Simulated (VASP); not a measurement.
# Cr in VASP: further runs

Cr is run at these levels: LDA; tasks: single point.

Program: VASP 6.6.1. These are calculated values, not measurements. Logs are shortened: lines on timing, memory, paths and dates and some standing lists are left out, and cuts for length are marked.

## (1) The cell of the first run

The cell holds a slab with vacuum, 1 atom: a = 2.780 Å, b = 2.780 Å, c = 14.000 Å, α = 90.00°, β = 90.00°, γ = 90.00°.

## (2) Single point, LDA

INCAR reads:

```
SYSTEM = Cr
PREC     = Accurate       ! precision mode
ENCUT    = 520            ! plane-wave cutoff, eV
EDIFF    = 1E-7           ! SCF threshold, eV
ISMEAR   = -1             ! smearing method
SIGMA    = 0.1            ! smearing width, eV
LREAL    = .FALSE.        ! projectors in reciprocal space
LASPH    = .TRUE.         ! aspherical terms in the spheres
NELM     = 100            ! most SCF steps
ALGO     = Normal         ! electronic algorithm
ISIF     = 2              ! what is computed and relaxed
LWAVE    = .FALSE.        ! write WAVECAR
LCHARG   = .FALSE.        ! write CHGCAR
GGA      = CA             ! functional
NBANDS   = 12             ! bands
```

KPOINTS reads:

```
regular mesh
0
G
  7 7 1
  0 0 0
```

POSCAR reads:

```
Cr
1.0
    2.7796596300      0.0000000000      0.0000000000
    0.0000000000      2.7796596300      0.0000000000
    0.0000000000      0.0000000000     14.0000000000
Cr
1
Direct
    0.0000000000      0.0000000000      0.5000000000
```

Potentials or basis: VASP PAW LDA potentials, release 64 (Cr_pv).

Run with:

```
$ cat potpaw_LDA.64/Cr_pv/POTCAR > POTCAR
$ mpirun -np 1 vasp_std > vasp.out
```

OUTCAR:

```text
SYSTEM = Cr
   PREC = Accurate
   ENCUT = 520
   EDIFF = 1E-7
   ISMEAR = -1
   LREAL = .FALSE.
   LASPH = .TRUE.
   NELM = 100
   ISIF = 2
   GGA = CA

 ion  position               nearest neighbor table
   1  0.000  0.000  0.500-

  LATTYP: Found a simple tetragonal cell.
 ALAT       =     2.7796596300
 C/A-ratio  =     5.0365878789

  Lattice vectors:

 A1 = (   2.7796596300,   0.0000000000,   0.0000000000)
 A2 = (   0.0000000000,   2.7796596300,   0.0000000000)
 A3 = (   0.0000000000,   0.0000000000,  14.0000000000)

Analysis of symmetry for initial positions (statically):
=====================================================================
 Subroutine PRICEL returns:
 Original cell was already a primitive cell.

 Routine SETGRP: Setting up the symmetry group for a
 simple tetragonal supercell.

 Subroutine GETGRP returns: Found 16 space group operations
 (whereof 16 operations were pure point group operations)
 out of a pool of 16 trial point group operations.

The static configuration has the point symmetry D_4h.

Analysis of symmetry for dynamics (positions and initial velocities):
=====================================================================
 Subroutine PRICEL returns:
 Original cell was already a primitive cell.

 Routine SETGRP: Setting up the symmetry group for a
 simple tetragonal supercell.

 Subroutine GETGRP returns: Found 16 space group operations
 (whereof 16 operations were pure point group operations)
 out of a pool of 16 trial point group operations.

The dynamic configuration has the point symmetry D_4h.

 Subroutine INISYM returns: Found 16 space group operations
 (whereof 16 operations are pure point group operations),
 and found     1 'primitive' translations

----------------------------------------------------------------------------------------

                                     Primitive cell

  volume of cell :     108.1711

  direct lattice vectors                    reciprocal lattice vectors
     2.779659630  0.000000000  0.000000000     0.359756277  0.000000000  0.000000000
     0.000000000  2.779659630  0.000000000     0.000000000  0.359756277  0.000000000
     0.000000000  0.000000000 14.000000000     0.000000000  0.000000000  0.071428571

  length of vectors
     2.779659630  2.779659630 14.000000000     0.359756277  0.359756277  0.071428571

  position of ions in fractional coordinates (direct lattice)
     0.000000000  0.000000000  0.500000000

  ion indices of the primitive-cell ions
   primitive index   ion index
                 1           1

----------------------------------------------------------------------------------------

 KPOINTS: regular mesh

Automatic generation of k-mesh.
 Grid dimensions read from file:
 generate k-points for:    7    7    1

 Generating k-lattice:

  Cartesian coordinates                     Fractional coordinates (reciprocal lattice)
     0.051393754  0.000000000  0.000000000     0.142857143  0.000000000  0.000000000
     0.000000000  0.051393754  0.000000000     0.000000000  0.142857143  0.000000000
     0.000000000  0.000000000  0.071428571     0.000000000  0.000000000  1.000000000

  Length of vectors
     0.051393754  0.051393754  0.071428571

  Shift w.r.t. Gamma in fractional coordinates (k-lattice)
     0.000000000  0.000000000  0.000000000

 Subroutine IBZKPT returns following result:
 ===========================================

 Found     10 irreducible k-points:

 Following reciprocal coordinates:
            Coordinates               Weight
  0.000000  0.000000  0.000000      1.000000
  0.142857  0.000000  0.000000      4.000000
  0.285714  0.000000  0.000000      4.000000
  0.428571  0.000000  0.000000      4.000000
  0.142857  0.142857  0.000000      4.000000
  0.285714  0.142857  0.000000      8.000000
  0.428571  0.142857  0.000000      8.000000
  0.285714  0.285714  0.000000      4.000000
  0.428571  0.285714  0.000000      8.000000
  0.428571  0.428571  0.000000      4.000000
   k-points           NKPTS =     10   k-points in BZ     NKDIM =     10   number of bands    NBANDS=     12
   number of dos      NEDOS =    301   number of ions     NIONS =      1
   total plane-waves  NPLWV =  62208
   dimension x,y,z NGX =    24 NGY =   24 NGZ =  108
   dimension x,y,z NGXF=    48 NGYF=   48 NGZF=  216
   ions per type =               1
   NGX,Y,Z   is equivalent  to a cutoff of  14.35, 14.35, 12.82 a.u.
   NGXF,Y,Z  is equivalent  to a cutoff of  28.71, 28.71, 25.65 a.u.
 SYSTEM =  Cr
   PREC   = accura    normal or accurate (medium, high low for compatibility)
   ISTART =      0    job   : 0-new  1-cont  2-samecut
   ICHARG =      2    charge: 1-file 2-atom 10-const
   ISPIN  =      1    spin polarized calculation?
   LNONCOLLINEAR =      F non collinear calculations
   LSORBIT =      F    spin-orbit coupling
   LASPH  =      T    aspherical Exc in radial PAW
   ENCUT  =  520.0 eV  38.22 Ry    6.18 a.u.   5.17  5.17 26.03*2*pi/ulx,y,z
   NELM   =    100;   NELMIN=  2; NELMDL= -5     # of ELM steps
   EDIFF  = 0.1E-06   stopping-criterion for ELM
   LREAL  =      F    real-space projection
   EDIFFG = 0.1E-05   stopping-criterion for IOM
   NSW    =      0    number of steps for IOM
   IBRION =     -1    ionic relax: 0-MD 1-quasi-New 2-CG
   NFREE  =      0    steps in history (QN), initial steepest desc. (CG)
   ISIF   =      2    stress and relaxation
   ISYM   =      2    0-nonsym 1-usesym 2-fastsym
   POTIM  = 0.5000    time-step for ionic-motion
   TEBEG  =    0.0;   TEEND  =   0.0 temperature during run
   PSTRESS=    0.0 pullay stress
   NELECT =      12.0000    total number of electrons
   NUPDOWN=      -1.0000    fix difference up-down
   EMIN   =  10.00;   EMAX   =-10.00  energy-range for DOS
   EFERMI =   0.00;   METHOD = LEGACY
   ISMEAR =    -1;   SIGMA  =   0.10  broadening in eV -4-tet -1-fermi 0-gaus
   EFERMI_NEDOS =   21; number of points for ismear=-14 and -15
   IALGO  =     38    algorithm
   IMIX   =      4    mixing-type and parameters
     AMIX     =   0.40;   BMIX     =  1.00
     AMIX_MAG =   1.60;   BMIX_MAG =  1.00
  volume/ion in A,a.u.               =     108.17       729.97
  Fermi-wavevector in a.u.,A,eV,Ry     =   0.786620  1.486496  8.418885  0.618771
  Thomas-Fermi vector in A             =   1.891195
   LORBIT       =      0    0 simple, 1 ext, 2 COOP (PROOUT), +10 PAW based schemes
   GGA     = CA    functional components
   LHFCALC =     F    Hartree Fock is set to
   AEXX    =    0.0000 exact exchange contribution
   IVDW    =     0    specifies the selected vdW correction
   LEPSILON=     F    determine dielectric tensor
   LRPA    =     F    only Hartree local field effects (RPA)
 non-spin polarized calculation
  energy-cutoff  :      520.00
  volume of cell :      108.17
 maximum number of plane-waves:      2941
 NGX is ok and might be reduce to    24
   NGX = 11   NGY = 11   NGZ = 53

 number of electron      12.0000010 magnetization

 Free energy of the ion-electron system (eV)
  ---------------------------------------------------
  ext. energy  EPLUGINS =         0.00000000
  ---------------------------------------------------
  free energy    TOTEN  =        -5.94479159 eV

  energy without entropy =       -5.79453563  energy(sigma->0) =       -5.86966361

 E-fermi :  -2.9838     XC(G=0):  -3.2484

 val. band max:       -2.9959930760   @ k =   0.1429   0.1429   0.0000
 cond. band min:      -2.9814317011   @ k =   0.2857   0.1429   0.0000
 fundamental gap:      0.0145613749
 Fermi energy:        -2.9838212750

 k-point     1 :       0.0000    0.0000    0.0000
  band No.  band energies     occupation
      1     -45.5818      2.00000
      2     -45.3359      2.00000
      3     -45.3359      2.00000
      4      -6.7258      2.00000
      5      -4.2865      2.00000
      6      -3.5278      1.99136
      7      -2.1705      0.00059
      8      -2.1705      0.00059
      9      -2.0551      0.00019
     10      -1.6329      0.00000
     11       1.3691      0.00000
     12       2.4544      0.00000

 k-point     2 :       0.1429    0.0000    0.0000
  band No.  band energies     occupation
      1     -45.5780      2.00000
      2     -45.3747      2.00000
      3     -45.3328      2.00000
      4      -6.2819      2.00000
      5      -4.0995      1.99997
      6      -3.3985      1.96887
      7      -2.8843      0.53981
      8      -2.1457      0.00046
      9      -1.8106      0.00002
     10      -1.1476      0.00000
     11       1.7407      0.00000
     12       2.8858      0.00000

 k-point     3 :       0.2857    0.0000    0.0000
  band No.  band energies     occupation
      1     -45.5694      2.00000
      2     -45.4611      2.00000
      3     -45.3256      2.00000
      4      -5.1825      2.00000
      5      -3.5217      1.99081
      6      -3.5044      1.98909
      7      -3.0561      1.34660
      8      -2.1846      0.00068
      9      -2.0894      0.00026
     10       0.2027      0.00000
     11       2.8150      0.00000
     12       2.8551      0.00000

 k-point     4 :       0.4286    0.0000    0.0000
  band No.  band energies     occupation
      1     -45.5626      2.00000
      2     -45.5299      2.00000
      3     -45.3199      2.00000
      4      -4.3761      2.00000
      5      -3.8645      1.99970
      6      -2.8165      0.31610
      7      -2.4631      0.01089
      8      -2.1329      0.00040
      9      -2.0439      0.00017
     10       1.9558      0.00000
     11       1.9824      0.00000
     12       2.8295      0.00000

 k-point     5 :       0.1429    0.1429    0.0000
  band No.  band energies     occupation
      1     -45.5742      2.00000
      2     -45.3724      2.00000
      3     -45.3702      2.00000
      4      -5.8397      2.00000
      5      -3.9072      1.99980
      6      -3.2852      1.90635
      7      -2.9960      1.06078
      8      -2.4035      0.00602
      9      -1.9957      0.00010
     10      -0.5489      0.00000
     11       2.1160      0.00000
     12       3.3149      0.00000

 k-point     6 :       0.2857    0.1429    0.0000
  band No.  band energies     occupation
      1     -45.5657      2.00000
      2     -45.4573      2.00000
      3     -45.3636      2.00000
      4      -4.7661      2.00000
      5      -3.4330      1.97784
      6      -3.3919      1.96679
      7      -2.9814      0.98805
      8      -2.4344      0.00819
      9      -2.2632      0.00148
     10       0.7323      0.00000
     11       2.8161      0.00000
     12       3.2421      0.00000

 k-point     7 :       0.4286    0.1429    0.0000
  band No.  band energies     occupation
      1     -45.5589      2.00000
      2     -45.5256      2.00000
      3     -45.3575      2.00000
      4      -3.9280      1.99984
      5      -3.7689      1.99922
      6      -3.2535      1.87363
      7      -2.7161      0.12864
      8      -2.3663      0.00415
      9      -1.2326      0.00000
     10       2.2379      0.00000
     11       2.4953      0.00000
     12       2.8330      0.00000

 k-point     8 :       0.2857    0.2857    0.0000
  band No.  band energies     occupation
      1     -45.5574      2.00000
      2     -45.4502      2.00000
      3     -45.4468      2.00000
      4      -4.1532      1.99998
      5      -3.3548      1.95220
      6      -2.9160      0.67312
      7      -2.8070      0.29165
      8      -2.8001      0.27478
      9      -2.0242      0.00014
     10       2.0116      0.00000
     11       2.8167      0.00000
     12       4.3965      0.00000

 k-point     9 :       0.4286    0.2857    0.0000
  band No.  band energies     occupation
      1     -45.5507      2.00000
      2     -45.5159      2.00000
      3     -45.4414      2.00000
      4      -4.1262      1.99998
      5      -3.5480      1.99293
      6      -2.9480      0.82280
      7      -2.7059      0.11687
      8      -2.3664      0.00415
      9      -0.1240      0.00000
     10       2.7896      0.00000
     11       3.0056      0.00000
     12       3.8442      0.00000

 k-point    10 :       0.4286    0.4286    0.0000
  band No.  band energies     occupation
      1     -45.5442      2.00000
      2     -45.5085      2.00000
      3     -45.5078      2.00000
      4      -4.5391      2.00000
      5      -3.3813      1.96313
      6      -3.3152      1.92977
      7      -2.4644      0.01104
      8      -1.3125      0.00000
      9       1.4403      0.00000
     10       2.8161      0.00000
     11       3.2567      0.00000
     12       5.7459      0.00000

------------------------ aborting loop because EDIFF is reached ----------------------------------------

  FORCE on cell =-STRESS in cart. coord.  units (eV):
  Direction    XX          YY          ZZ          XY          YZ          ZX
  --------------------------------------------------------------------------------------
  -------------------------------------------------------------------------------------
  Total       -6.1836826     -6.1836826     -0.0052563      0.0000000     -0.0000000      0.0000000
  in kB      -91.5896711    -91.5896711     -0.0778543      0.0000000     -0.0000000      0.0000000
  external PRESSURE =     -61.0857322 kB  Pullay stress =       0.0000000 kB

 VOLUME and BASIS-vectors are now :
 -----------------------------------------------------------------------------
  energy-cutoff  :      520.00
  volume of cell :      108.17
      direct lattice vectors                 reciprocal lattice vectors
     2.779659630  0.000000000  0.000000000     0.359756277  0.000000000  0.000000000
     0.000000000  2.779659630  0.000000000     0.000000000  0.359756277  0.000000000
     0.000000000  0.000000000 14.000000000     0.000000000  0.000000000  0.071428571

 POSITION                                       TOTAL-FORCE (eV/Angst)
 -----------------------------------------------------------------------------------
      0.00000      0.00000      7.00000         0.000000      0.000000      0.000000
 -----------------------------------------------------------------------------------
    total drift:                                0.000000      0.000000      0.000000

  FREE ENERGIE OF THE ION-ELECTRON SYSTEM (eV)
  ---------------------------------------------------
  free  energy   TOTEN  =        -5.9447915851 eV

  energy  without entropy=       -5.7945356327  energy(sigma->0) =       -5.86966361
```

Run time: 25 s. Hardware: 1 thread of AMD EPYC 7R43 (Zen 3), shared host; peak memory 0.15 GiB.

What came out:

```
Free energy            : -5.9448 eV
Band gap on the k mesh : zero (bands 6 and 7 overlap by 0.24 eV)
```

Caveat: the run has no spin polarisation. Spin polarisation is off, so any magnetic state and its effect on volume and gap are missing.

## (3) Single point, LDA, collinear spin, ferromagnetic start

This run uses another cell than the first one.

INCAR reads:

```
SYSTEM = Cr
PREC = Accurate
ENCUT = 520
EDIFF = 1E-6
ISMEAR = -1
SIGMA = 0.1
LREAL = .FALSE.
LASPH = .TRUE.
NELM = 150
ALGO = Normal
ISIF = 2
LWAVE = .FALSE.
LCHARG = .FALSE.
ISPIN = 2
MAGMOM = 2.5
LORBIT = 11
LMAXMIX = 4
NBANDS = 16
```

KPOINTS reads:

```
Automatic mesh
0
G
  7 7 1
  0 0 0
```

POSCAR reads:

```
Cr
1.0
    2.6587464200      0.0000000000      0.0000000000
    0.0000000000      2.6587464200      0.0000000000
    0.0000000000      0.0000000000     14.0000000000
Cr
1
Direct
    0.0000000000      0.0000000000      0.5000000000
```

Potentials or basis: VASP PAW LDA potentials, release 64 (Cr_pv).

Run with:

```
$ cat potpaw_LDA.64/Cr_pv/POTCAR > POTCAR
$ mpirun -np 1 vasp_std > vasp.out
```

Wall time 50 s (1 thread of AMD EPYC 7R43 (Zen 3), shared host); peak memory 0.15 GiB.

Results (log left out):

- Free energy: -6.8919 eV
- Band gap on the k mesh: zero (filled and empty bands overlap)
- Net moment: 4.01 μB per cell
- Site moments: Cr +3.47 μB
- Valence electrons inside the program's atomic spheres: Cr 10.55

Levels at points of the mesh, in eV from the Fermi level:
Spin up:
```csv
k point,band 5,band 6,band 7,band 8,band 9,band 10,band 11,band 12
"(0.00, 0.00, 0.00)",-2.72,-1.67,-0.09,-0.09,-0.07,0.65,3.81,4.30
```
Spin down:
| k point | band 1 | band 2 | band 3 | band 4 | band 5 | band 6 | band 7 | band 8 | band 9 |
| --- | --- | --- | --- | --- | --- | --- | --- | --- | --- |
| (0.00, 0.00, 0.00) | -40.30 | -40.30 | -40.08 | -3.66 | -0.17 | 0.85 | 0.95 | 3.01 | 3.01 |

[end of part 1 of 2]
